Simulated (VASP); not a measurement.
# HfTaN3 (C222_1) in VASP: phonons with PBE

Aim: the phonons of HfTaN3 with PBE.

Everything below comes from runs of VASP 6.6.1. Logs are shortened: lines on timing, memory, paths and dates and some standing lists are left out, and cuts for length are marked.

## Step 1: The structure

Symmetry: C222_1, No. 20, orthorhombic system. Conventional cell: a = 3.059 Å, b = 9.907 Å, c = 7.397 Å, α = 90.00°, β = 90.00°, γ = 90.00°. Hf (site symmetry 2) has 6 N at 2.13 to 2.35 Å as nearest neighbours. Ta (site symmetry 2) has 6 N at 1.99 to 2.27 Å as nearest neighbours. N (site symmetry 2) is surrounded by 2 Ta at 2.07 Å and 2 Hf at 2.13 Å. N (site symmetry 1) is surrounded by 2 Ta at 1.99 to 2.27 Å.

The cell was built by a generator and needn't be a form met in nature.

## Step 2: Phonons, PBE

POSCAR

```
HfTaN3
1.0
    1.5293600000     -4.9536400000      0.0000000000
    1.5293600000      4.9536400000      0.0000000000
    0.0000000000      0.0000000000      7.3970900000
Hf Ta N
2 2 6
Direct
    0.7583600000      0.2416400000      0.7500000000
    0.2416400000      0.7583600000      0.2500000000
    0.4327760000      0.4327760000      0.5000000000
    0.5672240000      0.5672240000      0.0000000000
    0.4080860000      0.5919140000      0.7500000000
    0.5919140000      0.4080860000      0.2500000000
    0.1364190000      0.8579050000      0.5713870000
    0.1420950000      0.8635810000      0.9286130000
    0.8635810000      0.1420950000      0.0713870000
    0.8579050000      0.1364190000      0.4286130000
```

INCAR.step1

```
SYSTEM = HfTaN3
  PREC = Accurate
  ENCUT = 520
  EDIFF = 1E-8
  ISMEAR = 0
  SIGMA = 0.1
  LREAL = .FALSE.
  LASPH = .TRUE.
  NELM = 60
  ALGO = Normal
  ISIF = 3
  LWAVE = .FALSE.
  LCHARG = .FALSE.
  GGA = PE
  KPAR = 8
  IBRION = 2
  NSW = 40
  EDIFFG = -0.002
```

INCAR.step2

```
SYSTEM = HfTaN3
  PREC = Accurate
  ENCUT = 520
  EDIFF = 1E-8
  ISMEAR = 0
  SIGMA = 0.1
  LREAL = .FALSE.
  LASPH = .TRUE.
  NELM = 60
  ALGO = Normal
  ISIF = 2
  LWAVE = .FALSE.
  LCHARG = .FALSE.
  GGA = PE
  KPAR = 8
  IBRION = 6
  NFREE = 2
  POTIM = 0.015
  NSW = 1
```

KPOINTS

```
Automatic mesh
0
G
  7 7 4
  0 0 0
```

Potentials or basis: VASP PAW PBE potentials, release 64 (Hf_pv, Ta_pv, N).

Launch:

```
cat potpaw_PBE.64/Hf_pv/POTCAR potpaw_PBE.64/Ta_pv/POTCAR potpaw_PBE.64/N/POTCAR > POTCAR
cp INCAR.step1 INCAR
mpirun -np 8 vasp_std > vasp.out
cp CONTCAR POSCAR
cp INCAR.step2 INCAR
mpirun -np 8 vasp_std > vasp.out
```

OUTCAR:

```text
SYSTEM = HfTaN3
   PREC = Accurate
   ENCUT = 520
   EDIFF = 1E-8
   ISMEAR = 0
   LREAL = .FALSE.
   LASPH = .TRUE.
   NELM = 60
   ISIF = 2
   GGA = PE
   IBRION = 6
   NFREE = 2
   POTIM = 0.015
   NSW = 1

 ion  position               nearest neighbor table
   1  0.758  0.242  0.750-   5 2.13   5 2.13   7 2.33   8 2.33   7 2.35   8 2.35  10 2.58   9 2.58
                             4 3.16   3 3.16   4 3.30   3 3.30   4 3.49   3 3.49
   2  0.242  0.758  0.250-   6 2.13   6 2.13   9 2.33  10 2.33  10 2.35   9 2.35   8 2.58   7 2.58
                             4 3.16   3 3.16   4 3.30   3 3.30   4 3.49   3 3.49
   3  0.432  0.432  0.500-   7 1.99  10 1.99   5 2.07   6 2.07   7 2.27  10 2.27   1 3.16   2 3.16
                             1 3.30   2 3.30   1 3.49   2 3.49
   4  0.568  0.568  0.000-   8 1.99   9 1.99   5 2.07   6 2.07   8 2.27   9 2.27   1 3.16   2 3.16
                             1 3.30   2 3.30   1 3.49   2 3.49
   5  0.408  0.592  0.750-   3 2.07   4 2.07   1 2.13   1 2.13
   6  0.592  0.408  0.250-   3 2.07   4 2.07   2 2.13   2 2.13
   7  0.136  0.858  0.571-   3 1.99   3 2.27   1 2.33   1 2.35   2 2.58
   8  0.142  0.864  0.929-   4 1.99   4 2.27   1 2.33   1 2.35   2 2.58
   9  0.864  0.142  0.071-   4 1.99   4 2.27   2 2.33   2 2.35   1 2.58
  10  0.858  0.136  0.429-   3 1.99   3 2.27   2 2.33   2 2.35   1 2.58

  LATTYP: Found a base centered orthorhombic cell.
 ALAT       =     3.0592014940
 B/A-ratio  =     3.2389272167
 C/A-ratio  =     2.4176180934

  Lattice vectors:

 A1 = (   1.5296007470,  -4.9542654901,   0.0000000000)
 A2 = (   1.5296007470,   4.9542654901,   0.0000000000)
 A3 = (   0.0000000000,   0.0000000000,   7.3959808832)

Analysis of symmetry for initial positions (statically):
=====================================================================
 Subroutine PRICEL returns:
 Original cell was already a primitive cell.

 Routine SETGRP: Setting up the symmetry group for a
 base centered orthorhombic supercell.

 Subroutine GETGRP returns: Found  4 space group operations
 (whereof  2 operations were pure point group operations)
 out of a pool of  8 trial point group operations.

The static configuration has the point symmetry C_2 .
 The point group associated with its full space group is D_2 .

Analysis of symmetry for dynamics (positions and initial velocities):
=====================================================================
 Subroutine PRICEL returns:
 Original cell was already a primitive cell.

 Routine SETGRP: Setting up the symmetry group for a
 base centered orthorhombic supercell.

 Subroutine GETGRP returns: Found  4 space group operations
 (whereof  2 operations were pure point group operations)
 out of a pool of  8 trial point group operations.

The dynamic configuration has the point symmetry C_2 .
 The point group associated with its full space group is D_2 .

 Subroutine INISYM returns: Found  4 space group operations
 (whereof  2 operations are pure point group operations),
 and found     1 'primitive' translations

----------------------------------------------------------------------------------------

                                     Primitive cell

  volume of cell :     112.0942

  direct lattice vectors                    reciprocal lattice vectors
     1.529600747 -4.954265490  0.000000000     0.326882686 -0.100923134  0.000000000
     1.529600747  4.954265490  0.000000000     0.326882686  0.100923134  0.000000000
     0.000000000  0.000000000  7.395980883     0.000000000  0.000000000  0.135208570

  length of vectors
     5.185019286  5.185019286  7.395980883     0.342107833  0.342107833  0.135208570

  position of ions in fractional coordinates (direct lattice)
     0.758350909  0.241649091  0.750000000
     0.241649091  0.758350909  0.250000000
     0.432278990  0.432278990  0.500000000
     0.567721010  0.567721010  0.000000000
[... 107 lines left out ...]
   EFERMI_NEDOS =   21; number of points for ismear=-14 and -15
   IALGO  =     38    algorithm
   IMIX   =      4    mixing-type and parameters
     AMIX     =   0.40;   BMIX     =  1.00
     AMIX_MAG =   1.60;   BMIX_MAG =  1.00
  volume/ion in A,a.u.               =      11.21        75.64
  Fermi-wavevector in a.u.,A,eV,Ry     =   1.412509  2.669255 27.146102  1.995182
  Thomas-Fermi vector in A             =   2.534250
   LORBIT       =      0    0 simple, 1 ext, 2 COOP (PROOUT), +10 PAW based schemes
   GGA     = PE    functional components
   LHFCALC =     F    Hartree Fock is set to
   AEXX    =    0.0000 exact exchange contribution
   IVDW    =     0    specifies the selected vdW correction
   LEPSILON=     F    determine dielectric tensor
   LRPA    =     F    only Hartree local field effects (RPA)
 finite differences with symmetry
 non-spin polarized calculation
 Gauss-broadening in eV      SIGMA  =   0.10
  energy-cutoff  :      520.00
  volume of cell :      112.09
 maximum number of plane-waves:      3042
   NGX = 19   NGY = 19   NGZ = 27

--------------------------------------- Ionic step        1  -------------------------------------------

 number of electron      71.9999989 magnetization

 Free energy of the ion-electron system (eV)
  ---------------------------------------------------
  ext. energy  EPLUGINS =         0.00000000
  ---------------------------------------------------
  free energy    TOTEN  =      -106.66018326 eV

  energy without entropy =     -106.65913142  energy(sigma->0) =     -106.65965734

------------------------ aborting loop because EDIFF is reached ----------------------------------------

  FORCE on cell =-STRESS in cart. coord.  units (eV):
  Direction    XX          YY          ZZ          XY          YZ          ZX
  --------------------------------------------------------------------------------------
  -------------------------------------------------------------------------------------
  Total       -0.0171844     -0.0062679     -0.0110753      0.0000000      0.0000000      0.0000000
  in kB       -0.2456191     -0.0895879     -0.1583002      0.0000000      0.0000000      0.0000000
  external PRESSURE =      -0.1645024 kB  Pullay stress =       0.0000000 kB
[... 113 lines left out ...]
  FREE ENERGIE OF THE ION-ELECTRON SYSTEM (eV)
  ---------------------------------------------------
  free  energy   TOTEN  =      -106.6592071580 eV

  energy  without entropy=     -106.6581539084  energy(sigma->0) =     -106.65868053

[... ionic steps 4 to 22 ...]

--------------------------------------- Ionic step       23  -------------------------------------------

 number of electron      71.9999989 magnetization

------------------------ aborting loop because EDIFF is reached ----------------------------------------
[... 83 lines left out ...]
--------------------------------------- Ionic step       25  -------------------------------------------

 number of electron      71.9999990 magnetization

 Free energy of the ion-electron system (eV)
  ---------------------------------------------------
  ext. energy  EPLUGINS =         0.00000000
  ---------------------------------------------------
  free energy    TOTEN  =      -106.65890535 eV

  energy without entropy =     -106.65784450  energy(sigma->0) =     -106.65837493

 E-fermi :   5.9250     XC(G=0): -12.3766

 val. band max:        5.8268200779   @ k =  -0.4286   0.4286   0.0000
 cond. band min:       5.9271090541   @ k =  -0.1429   0.1429   0.0000
 fundamental gap:      0.1002889762
 Fermi energy:         5.9250442364

 k-point     1 :       0.0000    0.0000    0.0000
  band No.  band energies     occupation
      1     -28.9680      2.00000
      2     -28.9471      2.00000
      3     -28.9071      2.00000
      4     -28.8095      2.00000
      5     -28.6625      2.00000
      6     -28.6501      2.00000
[... 1093 lines left out ...]
     42       9.4400      0.00000
     43      10.2809      0.00000

 [... further k-points ...]
[... 5 lines left out ...]
  --------------------------------------------------------------------------------------
  -------------------------------------------------------------------------------------
  Total        0.0905557      0.0543571     -0.0788935      0.0472184     -0.0826596     -0.0132768
  in kB        1.2943254      0.7769331     -1.1276350      0.6748985     -1.1814640     -0.1897671
  external PRESSURE =       0.3145411 kB  Pullay stress =       0.0000000 kB
[... 25 lines left out ...]
  FREE ENERGIE OF THE ION-ELECTRON SYSTEM (eV)
  ---------------------------------------------------
  free  energy   TOTEN  =      -106.6589053546 eV

  energy  without entropy=     -106.6578444990  energy(sigma->0) =     -106.65837493

 INTERNAL STRAIN TENSORS FROM DISPLACED ATOMS
 ============================================

 INTERNAL STRAIN TENSOR FOR ION    1 for displacements in x,y,z  (eV/Angst):
          X           Y           Z          XY          YZ          ZX
  --------------------------------------------------------------------------------
  x     0.00000     0.00000     0.00000    -9.91949     0.45930     0.00000
  y   -11.76850    -6.78842     5.03198     0.00000     0.00000     0.40367
  z     0.00000     0.00000     0.00000     0.93213    12.78073     0.00000
[... 8 lines left out ...]
 INTERNAL STRAIN TENSOR FOR ION   10 for displacements in x,y,z  (eV/Angst):
          X           Y           Z          XY          YZ          ZX
  --------------------------------------------------------------------------------
  x     7.27000     5.81009     2.80871    -8.52344    -2.60386     8.12435
  y    -9.04163    -9.77292    -5.40078     7.50779     1.90689    -2.50626
  z     6.99361     3.89525    -4.59719    -3.12632    -5.51439     0.90353

 Eigenvectors and eigenvalues of the dynamical matrix
   1 f  =   24.176143 THz   151.903188 2PiTHz  806.429336 cm-1    99.984450 meV
   2 f  =   22.668123 THz   142.428016 2PiTHz  756.127189 cm-1    93.747781 meV
   3 f  =   20.749608 THz   130.373635 2PiTHz  692.132437 cm-1    85.813447 meV
   4 f  =   19.795556 THz   124.379147 2PiTHz  660.308677 cm-1    81.867805 meV
   5 f  =   19.348835 THz   121.572314 2PiTHz  645.407653 cm-1    80.020314 meV
   6 f  =   17.684721 THz   111.116382 2PiTHz  589.898812 cm-1    73.138098 meV
[... 19 lines left out ...]
  26 f  =    2.841925 THz    17.856340 2PiTHz   94.796407 cm-1    11.753251 meV
  27 f  =    2.275977 THz    14.300384 2PiTHz   75.918413 cm-1     9.412679 meV
  28 f/i=    0.000663 THz     0.004163 2PiTHz    0.022101 cm-1     0.002740 meV
  29 f/i=    0.000816 THz     0.005125 2PiTHz    0.027209 cm-1     0.003374 meV
  30 f/i=    0.001290 THz     0.008105 2PiTHz    0.043026 cm-1     0.005335 meV

 ELASTIC MODULI CONTR FROM IONIC RELAXATION (kBar)
 Direction    XX          YY          ZZ          XY          YZ          ZX
 --------------------------------------------------------------------------------
 XX       -1419.1960   -956.9336    248.6380     -0.0000     -0.0000      0.0000
 YY        -956.9336   -807.1276     55.8061     -0.0000     -0.0000     -0.0000
 ZZ         248.6380     55.8061   -389.9644     -0.0000     -0.0000     -0.0000
 XY          -0.0000     -0.0000     -0.0000   -802.7348     -0.0000     -0.0000
 YZ          -0.0000     -0.0000     -0.0000      0.0000  -1087.8610     -0.0000
 ZX          -0.0000     -0.0000     -0.0000     -0.0000     -0.0000   -266.4785
 --------------------------------------------------------------------------------
```

Run time: 28 min. Hardware: 8 MPI ranks of Intel Xeon 6975P-C (Granite Rapids), shared host; peak memory 0.84 GiB.

Results:

```
Highest phonon frequency at Γ, LO-TO splitting left out : 806 cm⁻¹
```

Phonon frequencies in cm⁻¹ (negative: imaginary):
```tsv
q point	frequencies
(0.000, 0.000, 0.000)	0 0 0 76 95 98 123 131 154 172 198 241 286 306 325 367 368 382 448 466 481 504 540 573 590 645 660 692 756 806
```
